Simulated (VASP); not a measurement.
Level of theory: LDA (Ceperley-Alder, Perdew-Zunger), VASP's LDA PAW potentials (set 64) (plane waves; VASP 6.6.1).

VASP input:

POSCAR:
```
Sn
4.5795480
  0.0000000000   0.7071067096   0.7071067096
  0.7071067096   0.0000000000   0.7071067096
  0.7071067096   0.7071067096   0.0000000000
Sn
2
Cartesian
  0.0000000000   0.0000000000   0.0000000000
  0.3535533548   0.3535533548   0.3535533548
```

**INCAR**
```
SYSTEM = Sn
PREC = Accurate; ENCUT = 520; LREAL = .FALSE.
LASPH = .TRUE.; ICHARG = 11
EDIFF = 1E-7; NELM = 100; ALGO = Normal
LMAXMIX = 4
ISMEAR = 0; SIGMA = 0.05
LWAVE = .FALSE.; LCHARG = .FALSE.; LORBIT = 11
```

### KPOINTS
```
k-points along high-symmetry lines
15
Line-mode
Reciprocal
  0.000000   0.000000   0.000000 ! GAMMA
  0.500000   0.000000   0.500000 ! X

  0.500000   0.000000   0.500000 ! X
  0.625000   0.250000   0.625000 ! U

  0.375000   0.375000   0.750000 ! K
  0.000000   0.000000   0.000000 ! GAMMA

  0.000000   0.000000   0.000000 ! GAMMA
  0.500000   0.500000   0.500000 ! L

  0.500000   0.500000   0.500000 ! L
  0.500000   0.250000   0.750000 ! W

  0.500000   0.250000   0.750000 ! W
  0.500000   0.000000   0.500000 ! X
```

POTCAR, in this order: Sn_d (LDA.64 set). Program: vasp_std. Read from the step before: CHGCAR.

Output of the run:

**OSZICAR**
```
       N       E                     dE             d eps       ncg     rms          rms(c)
DAV:   1     0.208049576207E+03    0.20805E+03   -0.15159E+04  3242   0.223E+03
DAV:   2     0.127571483638E+02   -0.19529E+03   -0.19303E+03  3264   0.439E+02
DAV:   3    -0.676528024382E+01   -0.19522E+02   -0.19180E+02  3666   0.146E+02
DAV:   4    -0.745327578595E+01   -0.68800E+00   -0.68317E+00  3606   0.294E+01
DAV:   5    -0.748127173083E+01   -0.27996E-01   -0.27958E-01  4330   0.557E+00
DAV:   6    -0.748213713516E+01   -0.86540E-03   -0.86533E-03  3956   0.786E-01
DAV:   7    -0.748217394123E+01   -0.36806E-04   -0.36806E-04  4502   0.142E-01
DAV:   8    -0.748217481562E+01   -0.87439E-06   -0.87458E-06  4096   0.194E-02
DAV:   9    -0.748217482579E+01   -0.10170E-07   -0.10246E-07  2356   0.296E-03
   1 F= -.74821748E+01 E0= -.74801291E+01  d E =-.409152E-02
```

### OUTCAR
```
 val. band max:        5.4814173744   @ k =   0.5000   0.4821   0.5179

 cond. band min:       5.4905659624   @ k =   0.0357   0.0357   0.0357



 k-point     1 :       0.0000    0.0000    0.0000
  band No.  band energies     occupation
      1     -16.1931      2.00000
      2     -16.1931      2.00000
      3     -16.1931      2.00000
      4     -16.1308      2.00000
      5     -16.1308      2.00000
      6     -15.8136      2.00000
      7     -15.8136      2.00000
      8     -15.8136      2.00000
      9     -15.8030      2.00000
     10     -15.8030      2.00000
     11      -5.2556      2.00000
     12       4.6788      2.00000
     13       5.5193      0.38962
     14       5.5193      0.38962
     15       5.5193      0.38962
     16       7.5800      0.00000
     17       7.5800      0.00000
     18       7.5800      0.00000

 k-point     2 :       0.0357    0.0000    0.0357
  band No.  band energies     occupation
      1     -16.1943      2.00000
      2     -16.1939      2.00000
      3     -16.1939      2.00000
      4     -16.1298      2.00000
      5     -16.1277      2.00000
      6     -15.8236      2.00000
      7     -15.8125      2.00000
      8     -15.8125      2.00000
      9     -15.8040      2.00000
     10     -15.7954      2.00000
     11      -5.2390      2.00000
     12       4.3998      2.00000
     13       5.4333      1.88436
     14       5.4333      1.88436
     15       5.7911      0.00000
     16       7.5201      0.00000
     17       7.6864      0.00000
     18       7.6864      0.00000

 k-point     3 :       0.0714    0.0000    0.0714
  band No.  band energies     occupation
      1     -16.1970      2.00000
      2     -16.1962      2.00000
      3     -16.1962      2.00000
      4     -16.1266      2.00000
      5     -16.1190      2.00000
      6     -15.8396      2.00000
      7     -15.8092      2.00000
      8     -15.8092      2.00000
      9     -15.8070      2.00000
     10     -15.7867      2.00000
...
```

The density is held fixed in this step, so its total energy and stress have no physical meaning. The Fermi level and occupations come from the points on the path alone. The printed band edges are just the levels on either side of that Fermi level and mark no gap: the bands are metallic here, with the threefold level at Γ partly filled. Unless said otherwise, spin-orbit coupling is left out, though it shifts the bands of the heavy elements here.

The compound is Sn in the diamond structure, grey tin, stable below 13 °C. It was relaxed first.
